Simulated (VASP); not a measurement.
# Ga36H4CN36O in VASP: single point with PBE+D3(BJ)

Aim: the single point of Ga36H4CN36O with PBE+D3(BJ).

Everything below comes from runs of VASP 6.6.1. Logs are shortened: lines on timing, memory, paths and dates and some standing lists are left out, and cuts for length are marked.

## Step 1: The structure

The cell holds a slab with vacuum, 78 atoms: a = 9.567 Å, b = 10.370 Å, c = 21.944 Å, α = 90.00°, β = 90.00°, γ = 90.00°.

The cell was built by a generator and needn't be a form met in nature.

## Step 2: Single point, PBE+D3(BJ)

INCAR

```
SYSTEM = Ga36H4CN36O
PREC     = Accurate       ! precision mode
ENCUT    = 400            ! plane-wave cutoff, eV
EDIFF    = 1E-7           ! SCF threshold, eV
ISMEAR   = 0              ! smearing method
SIGMA    = 0.05           ! smearing width, eV
LREAL    = Auto         
LASPH    = .TRUE.         ! aspherical terms in the spheres
NELM     = 80             ! most SCF steps
ALGO     = Fast           ! electronic algorithm
ISIF     = 2              ! what is computed and relaxed
LWAVE    = .FALSE.        ! write WAVECAR
LCHARG   = .FALSE.        ! write CHGCAR
GGA      = PE             ! functional
IVDW     = 12             ! dispersion correction
ISYM     = 0            
LUSENCCL = .FALSE.
```

KPOINTS

```
regular mesh
0
G
  1 1 1
  0 0 0
```

POSCAR

```
Ga36H4CN36O
1.0
    9.5670000000      0.0000000000      0.0000000000
    0.0000000000     10.3700000000      0.0000000000
    0.0000000000      0.0000000000     21.9440950296
Ga N O C H
36 36 1 1 4
Direct
    0.1666666667      0.0000000000      0.1139258646
    0.0000000000      0.2500000000      0.1558772417
    0.0000000000      0.0000000000      0.2397799957
    0.1666666667      0.2500000000      0.2817313728
    0.1666666667      0.0000000000      0.3656341268
    0.0000000000      0.2500000000      0.4075855039
    0.1666666667      0.5000000000      0.1139258646
    0.0000000000      0.7500000000      0.1558772417
    0.0000000000      0.5000000000      0.2397799957
    0.1666666667      0.7500000000      0.2817313728
    0.1666666667      0.5000000000      0.3656341268
    0.0000000000      0.7500000000      0.4075855039
    0.5000000000      0.0000000000      0.1139258646
    0.3333333333      0.2500000000      0.1558772417
    0.3333333333      0.0000000000      0.2397799957
    0.5000000000      0.2500000000      0.2817313728
    0.5000000000      0.0000000000      0.3656341268
    0.3333333333      0.2500000000      0.4075855039
    0.5000000000      0.5000000000      0.1139258646
    0.3333333333      0.7500000000      0.1558772417
    0.3333333333      0.5000000000      0.2397799957
    0.5000000000      0.7500000000      0.2817313728
    0.5000000000      0.5000000000      0.3656341268
    0.3333333333      0.7500000000      0.4075855039
    0.8333333333      0.0000000000      0.1139258646
    0.6666666667      0.2500000000      0.1558772417
    0.6666666667      0.0000000000      0.2397799957
    0.8333333333      0.2500000000      0.2817313728
    0.8333333333      0.0000000000      0.3656341268
    0.6666666667      0.2500000000      0.4075855039
    0.8333333333      0.5000000000      0.1139258646
    0.6666666667      0.7500000000      0.1558772417
    0.6666666667      0.5000000000      0.2397799957
    0.8333333333      0.7500000000      0.2817313728
    0.8333333333      0.5000000000      0.3656341268
    0.6666666667      0.7500000000      0.4075855039
    0.1666666667      0.1885000000      0.1139258646
    0.0000000000      0.4385000000      0.1558772417
    0.0000000000      0.1885000000      0.2397799957
    0.1666666667      0.4385000000      0.2817313728
    0.1666666667      0.1885000000      0.3656341268
    0.0000000000      0.4385000000      0.4075855039
    0.1666666667      0.6885000000      0.1139258646
    0.0000000000      0.9385000000      0.1558772417
    0.0000000000      0.6885000000      0.2397799957
    0.1666666667      0.9385000000      0.2817313728
    0.1666666667      0.6885000000      0.3656341268
    0.0000000000      0.9385000000      0.4075855039
    0.5000000000      0.1885000000      0.1139258646
    0.3333333333      0.4385000000      0.1558772417
    0.3333333333      0.1885000000      0.2397799957
    0.5000000000      0.4385000000      0.2817313728
    0.5000000000      0.1885000000      0.3656341268
    0.3333333333      0.4385000000      0.4075855039
    0.5000000000      0.6885000000      0.1139258646
    0.3333333333      0.9385000000      0.1558772417
    0.3333333333      0.6885000000      0.2397799957
    0.5000000000      0.9385000000      0.2817313728
    0.5000000000      0.6885000000      0.3656341268
    0.3333333333      0.9385000000      0.4075855039
    0.8333333333      0.1885000000      0.1139258646
    0.6666666667      0.4385000000      0.1558772417
    0.6666666667      0.1885000000      0.2397799957
    0.8333333333      0.4385000000      0.2817313728
    0.8333333333      0.1885000000      0.3656341268
    0.6666666667      0.4385000000      0.4075855039
    0.8333333333      0.6885000000      0.1139258646
    0.6666666667      0.9385000000      0.1558772417
    0.6666666667      0.6885000000      0.2397799957
    0.8333333333      0.9385000000      0.2817313728
    0.8333333333      0.6885000000      0.3656341268
    0.6666666667      0.9385000000      0.4075855039
    0.3333333333      0.7500000000      0.4872606966
    0.3358588876      0.6218190607      0.5081568397
    0.3357713412      0.6264132977      0.5577077405
    0.2437172177      0.5678736334      0.4930418976
    0.4300619795      0.5709971054      0.4930397988
    0.3333333333      0.9385000000      0.4540672566
```

Potentials or basis: VASP PAW PBE potentials, release 64 (Ga_d, N, O, C, H).

Run with:

```console
cat potpaw_PBE.64/Ga_d/POTCAR potpaw_PBE.64/N/POTCAR potpaw_PBE.64/O/POTCAR potpaw_PBE.64/C/POTCAR potpaw_PBE.64/H/POTCAR > POTCAR
mpirun -np 1 vasp_gam > vasp.out
```

OUTCAR:

```text
SYSTEM = Ga36H4CN36O
   PREC = Accurate
   ENCUT = 400
   EDIFF = 1E-7
   ISMEAR = 0
   LREAL = Auto
   LASPH = .TRUE.
   NELM = 80
   ISIF = 2
   GGA = PE
   IVDW = 12
   ISYM = 0
 IVDW          = 12

 ion  position               nearest neighbor table
   1  0.167  0.000  0.114-  56 1.95  44 1.95  37 1.95
   2  0.000  0.250  0.156-  39 1.95  37 1.95  61 1.95  38 1.95
   3  0.000  0.000  0.240-  44 1.95  46 1.95  70 1.95  39 1.95
   4  0.167  0.250  0.282-  41 1.95  51 1.95  39 1.95  40 1.95
   5  0.167  0.000  0.366-  46 1.95  60 1.95  48 1.95  41 1.95
   6  0.000  0.250  0.408-  41 1.95  65 1.95  42 1.95
   7  0.167  0.500  0.114-  50 1.95  38 1.95  43 1.95
   8  0.000  0.750  0.156-  45 1.95  43 1.95  67 1.95  44 1.95
   9  0.000  0.500  0.240-  38 1.95  40 1.95  64 1.95  45 1.95
  10  0.167  0.750  0.282-  47 1.95  57 1.95  45 1.95  46 1.95
  11  0.167  0.500  0.366-  40 1.95  54 1.95  42 1.95  47 1.95
  12  0.000  0.750  0.408-  47 1.95  71 1.95  48 1.95
  13  0.500  0.000  0.114-  56 1.95  68 1.95  49 1.95
  14  0.333  0.250  0.156-  51 1.95  37 1.95  49 1.95  50 1.95
  15  0.333  0.000  0.240-  56 1.95  46 1.95  58 1.95  51 1.95
  16  0.500  0.250  0.282-  53 1.95  51 1.95  63 1.95  52 1.95
  17  0.500  0.000  0.366-  58 1.95  60 1.95  72 1.95  53 1.95
[... 40 lines left out ...]
  58  0.500  0.938  0.282-  17 1.95  15 1.95  27 1.95  22 1.95
  59  0.500  0.688  0.366-  22 1.95  24 1.95  36 1.95  23 1.95
  60  0.333  0.938  0.408-  78 1.02   5 1.95  17 1.95  24 1.95
  61  0.833  0.188  0.114-  26 1.95   2 1.95  25 1.95
  62  0.667  0.438  0.156-  33 1.95  31 1.95  19 1.95  26 1.95
  63  0.667  0.188  0.240-  26 1.95  28 1.95  16 1.95  27 1.95
  64  0.833  0.438  0.282-  35 1.95  33 1.95   9 1.95  28 1.95
  65  0.833  0.188  0.366-  28 1.95  30 1.95   6 1.95  29 1.95
  66  0.667  0.438  0.408-  35 1.95  23 1.95  30 1.95
  67  0.833  0.688  0.114-  32 1.95   8 1.95  31 1.95
  68  0.667  0.938  0.156-  27 1.95  25 1.95  13 1.95  32 1.95
  69  0.667  0.688  0.240-  32 1.95  34 1.95  22 1.95  33 1.95
  70  0.833  0.938  0.282-  29 1.95  27 1.95   3 1.95  34 1.95
  71  0.833  0.688  0.366-  34 1.95  36 1.95  12 1.95  35 1.95
  72  0.667  0.938  0.408-  29 1.95  17 1.95  36 1.95
  73  0.333  0.750  0.487-  74 1.41  24 1.75
  74  0.336  0.622  0.508-  75 1.09  77 1.10  76 1.10  73 1.41
  75  0.336  0.626  0.558-  74 1.09
  76  0.244  0.568  0.493-  74 1.10
  77  0.430  0.571  0.493-  74 1.10
  78  0.333  0.938  0.454-  60 1.02

IMPORTANT INFORMATION: All symmetrisations will be switched off!
NOSYMM: (Re-)initialisation of all symmetry stuff for point group C_1.

----------------------------------------------------------------------------------------

                                     Primitive cell

  volume of cell :    2177.0691

  direct lattice vectors                    reciprocal lattice vectors
     9.567000000  0.000000000  0.000000000     0.104525975  0.000000000  0.000000000
     0.000000000 10.370000000  0.000000000     0.000000000  0.096432015  0.000000000
     0.000000000  0.000000000 21.944095030     0.000000000  0.000000000  0.045570346

  length of vectors
     9.567000000 10.370000000 21.944095030     0.104525975  0.096432015  0.045570346

  position of ions in fractional coordinates (direct lattice)
     0.166666667  0.000000000  0.113925865
     0.000000000  0.250000000  0.155877242
     0.000000000  0.000000000  0.239779996
     0.166666667  0.250000000  0.281731373
     0.166666667  0.000000000  0.365634127
     0.000000000  0.250000000  0.407585504
[... 70 lines left out ...]
     0.430061980  0.570997105  0.493039799
     0.333333333  0.938500000  0.454067257

  ion indices of the primitive-cell ions
   primitive index   ion index
[... 105 lines left out ...]
 Following reciprocal coordinates:
            Coordinates               Weight
  0.000000  0.000000  0.000000      1.000000
   k-points           NKPTS =      1   k-points in BZ     NKDIM =      1   number of bands    NBANDS=    397
   number of dos      NEDOS =    301   number of ions     NIONS =     78
   total plane-waves  NPLWV = 645120
   dimension x,y,z NGX =    64 NGY =   70 NGZ =  144
   dimension x,y,z NGXF=   128 NGYF=  140 NGZF=  288
   ions per type =              36  36   1   1   4
   NGX,Y,Z   is equivalent  to a cutoff of  11.12, 11.22, 10.91 a.u.
   NGXF,Y,Z  is equivalent  to a cutoff of  22.24, 22.44, 21.82 a.u.
 SYSTEM =  Ga36H4CN36O
   PREC   = accura    normal or accurate (medium, high low for compatibility)
   ISTART =      0    job   : 0-new  1-cont  2-samecut
   ICHARG =      2    charge: 1-file 2-atom 10-const
   ISPIN  =      1    spin polarized calculation?
   LNONCOLLINEAR =      F non collinear calculations
   LSORBIT =      F    spin-orbit coupling
   LASPH  =      T    aspherical Exc in radial PAW
   ENCUT  =  400.0 eV  29.40 Ry    5.42 a.u.  15.60 16.91 35.79*2*pi/ulx,y,z
   NELM   =     80;   NELMIN=  2; NELMDL= -5     # of ELM steps
   EDIFF  = 0.1E-06   stopping-criterion for ELM
   LREAL  =      T    real-space projection
   EDIFFG = 0.1E-05   stopping-criterion for IOM
   NSW    =      0    number of steps for IOM
   IBRION =     -1    ionic relax: 0-MD 1-quasi-New 2-CG
   NFREE  =      0    steps in history (QN), initial steepest desc. (CG)
   ISIF   =      2    stress and relaxation
   ISYM   =      0    0-nonsym 1-usesym 2-fastsym
   POTIM  = 0.5000    time-step for ionic-motion
   TEBEG  =    0.0;   TEEND  =   0.0 temperature during run
   PSTRESS=    0.0 pullay stress
   NELECT =     662.0000    total number of electrons
   NUPDOWN=      -1.0000    fix difference up-down
   EMIN   =  10.00;   EMAX   =-10.00  energy-range for DOS
   EFERMI =   0.00;   METHOD = LEGACY
   ISMEAR =     0;   SIGMA  =   0.05  broadening in eV -4-tet -1-fermi 0-gaus
   EFERMI_NEDOS =   21; number of points for ismear=-14 and -15
   IALGO  =     68    algorithm
   IMIX   =      4    mixing-type and parameters
     AMIX     =   0.40;   BMIX     =  1.00
     AMIX_MAG =   1.60;   BMIX_MAG =  1.00
  volume/ion in A,a.u.               =      27.91       188.35
  Fermi-wavevector in a.u.,A,eV,Ry     =   1.100872  2.080346 16.489156  1.211919
  Thomas-Fermi vector in A             =   2.237290
   LORBIT       =      0    0 simple, 1 ext, 2 COOP (PROOUT), +10 PAW based schemes
   GGA     = PE    functional components
   LHFCALC =     F    Hartree Fock is set to
   AEXX    =    0.0000 exact exchange contribution
   IVDW    =    12    specifies the selected vdW correction
   LEPSILON=     F    determine dielectric tensor
   LRPA    =     F    only Hartree local field effects (RPA)
 non-spin polarized calculation
 RMM-DIIS sequential band-by-band and
 Gauss-broadening in eV      SIGMA  =   0.05
  energy-cutoff  :      400.00
  volume of cell :     2177.07
 maximum number of plane-waves:     19763
 NGX is ok and might be reduce to    64
   NGX = 31   NGY = 33   NGZ = 71

 number of electron     661.9999809 magnetization

 Free energy of the ion-electron system (eV)
  ---------------------------------------------------
  ext. energy  EPLUGINS =         0.00000000
  ---------------------------------------------------
  free energy    TOTEN  =      -442.15252989 eV

  energy without entropy =     -442.15252988  energy(sigma->0) =     -442.15252988

 E-fermi :  -0.6581     XC(G=0):  -5.3200

 val. band max:       -0.8593877622   @ k =   0.0000   0.0000   0.0000
 cond. band min:      -0.4567786067   @ k =   0.0000   0.0000   0.0000
 fundamental gap:      0.4026091555
 Fermi energy:        -0.6580632463

 k-point     1 :       0.0000    0.0000    0.0000
  band No.  band energies     occupation
      1     -20.4548      2.00000
      2     -17.2264      2.00000
      3     -16.9708      2.00000
      4     -16.8782      2.00000
      5     -16.8459      2.00000
      6     -16.8404      2.00000
[... 335 lines left out ...]
    342       1.0520      0.00000
    343       2.5522      0.00000
 [bands above 343 left out]

------------------------ aborting loop because EDIFF is reached ----------------------------------------

 Edisp (eV)  -13.98757

 E8    (eV) :    -5.7994

  FORCE on cell =-STRESS in cart. coord.  units (eV):
  Direction    XX          YY          ZZ          XY          YZ          ZX
  --------------------------------------------------------------------------------------
  -------------------------------------------------------------------------------------
  Total      -7.42081   -44.26077   -15.02415    -0.03766    -2.01450     0.04049
  in kB      -5.46122   -32.57297   -11.05677    -0.02772    -1.48254     0.02980
  external pressure =      -16.36 kB  Pullay stress =        0.00 kB

 VOLUME and BASIS-vectors are now :
 -----------------------------------------------------------------------------
  energy-cutoff  :      400.00
  volume of cell :     2177.07
      direct lattice vectors                 reciprocal lattice vectors
     9.567000000  0.000000000  0.000000000     0.104525975  0.000000000  0.000000000
     0.000000000 10.370000000  0.000000000     0.000000000  0.096432015  0.000000000
     0.000000000  0.000000000 21.944095030     0.000000000  0.000000000  0.045570346

 POSITION                                       TOTAL-FORCE (eV/Angst)
 -----------------------------------------------------------------------------------
      1.59450      0.00000      2.50000         0.003471      1.970261      1.452088
      0.00000      2.59250      3.42059         0.017553     -1.022133     -1.519654
      0.00000      0.00000      5.26176        -0.085852      0.348849      0.384721
      1.59450      2.59250      6.18234         0.016696      0.411699     -0.494085
      1.59450      0.00000      8.02351        -0.867388     -0.682298      1.053988
      0.00000      2.59250      8.94410        -0.073760      2.068675     -1.440822
[... 70 lines left out ...]
      4.11440      5.92124     10.81931         0.122828     -0.276122      0.017568
      3.18900      9.73224      9.96410         0.002176      0.600305      0.320556
 -----------------------------------------------------------------------------------
    total drift:                               -0.000503      0.010146     -0.004402

  FREE ENERGIE OF THE ION-ELECTRON SYSTEM (eV)
  ---------------------------------------------------
  free  energy   TOTEN  =      -456.1400994274 eV

  energy  without entropy=     -456.1400994223  energy(sigma->0) =     -456.14009942
```

It took 5.7 min on 1 × NVIDIA H100 80GB with 1 thread of AMD EPYC 7R13 (Zen 3), shared host; peak memory 2 GiB.

What came out:

| Quantity | Value |
| --- | --- |
| Free energy | -456.1401 eV |
| Largest force | 3.016 eV/Å |
| Band gap on the k mesh | 0.40 eV, direct |
| Dispersion energy per atom | -0.179 eV |

Forces in eV/Å, atoms in the order of the input:
```
Ga   0.003  1.970  1.452
Ga   0.018 -1.022 -1.520
Ga  -0.086  0.349  0.385
Ga   0.017  0.412 -0.494
Ga  -0.867 -0.682  1.054
Ga  -0.074  2.069 -1.441
Ga  -0.006  1.995  1.439
Ga  -0.027 -1.124 -1.469
Ga   0.008  0.372  0.420
Ga  -0.117 -0.043 -0.213
Ga  -0.006 -0.856  1.442
Ga   0.262  1.783 -1.449
Ga  -0.002  1.970  1.454
Ga  -0.001 -1.033 -1.531
Ga  -0.001  0.370  0.218
Ga  -0.016  0.412 -0.495
Ga   0.868 -0.683  1.052
Ga  -0.002  2.497 -1.692
Ga   0.008  1.995  1.440
Ga  -0.001 -1.109 -1.485
Ga  -0.001  0.350  0.440
Ga   0.117 -0.042 -0.215
Ga   0.005 -0.857  1.440
Ga  -0.010  0.157 -2.173
Ga  -0.001  1.949  1.483
Ga  -0.017 -1.022 -1.520
Ga   0.087  0.349  0.384
Ga  -0.001  0.358 -0.416
Ga   0.000 -1.001  1.433
Ga   0.076  2.068 -1.441
Ga  -0.001  2.020  1.398
Ga   0.028 -1.124 -1.470
Ga  -0.007  0.371  0.419
Ga  -0.001  0.233 -0.453
Ga   0.000 -1.042  1.499
Ga  -0.256  1.784 -1.451
N    0.001 -0.649  0.275
N    0.011 -0.596 -1.120
N    0.023 -0.051  0.867
N    0.012 -0.099 -0.819
N    0.114 -0.702  1.251
N    0.017 -0.716 -0.256
N    0.003 -0.633  0.270
N    0.020 -0.546 -1.092
N   -0.033  0.026  0.739
N    0.288  0.039 -0.436
N   -0.085 -0.287  0.580
N    0.205 -0.532 -0.253
N   -0.001 -0.649  0.276
N    0.000 -0.586 -1.133
N    0.001 -0.067  0.881
N   -0.012 -0.099 -0.819
N   -0.114 -0.702  1.251
N   -0.001 -1.278 -0.670
N   -0.003 -0.633  0.270
N    0.000 -0.552 -1.098
N    0.001  0.033  0.770
N   -0.288  0.038 -0.436
N    0.084 -0.287  0.583
N   -0.004  0.399 -1.291
N    0.001 -0.664  0.267
N   -0.011 -0.596 -1.120
N   -0.024 -0.051  0.867
N    0.000 -0.054 -0.814
N    0.000 -0.586  1.154
N   -0.016 -0.716 -0.255
N    0.001 -0.628  0.259
N   -0.020 -0.546 -1.092
N    0.032  0.025  0.740
N    0.000 -0.001 -0.796
N    0.000 -0.510  1.179
N   -0.206 -0.533 -0.252
O   -0.008  0.069  1.272
C   -0.024 -0.080  1.142
H    0.013 -0.250  0.568
H   -0.093 -0.266  0.026
H    0.123 -0.276  0.018
H    0.002  0.600  0.321
```

Levels at points of the mesh, in eV from the valence-band top:
| k point | band 328 | band 329 | band 330 | band 331 | band 332 | band 333 | band 334 | band 335 |
| --- | --- | --- | --- | --- | --- | --- | --- | --- |
| (0.00, 0.00, 0.00) | -0.26 | -0.20 | -0.19 | 0.00 | 0.40 | 1.26 | 1.36 | 1.48 |

Caveat: the cutoff is under 1.25 times the usual one of these potentials, so pressure, stress and relaxed cells hold a basis-set (Pulay) error.
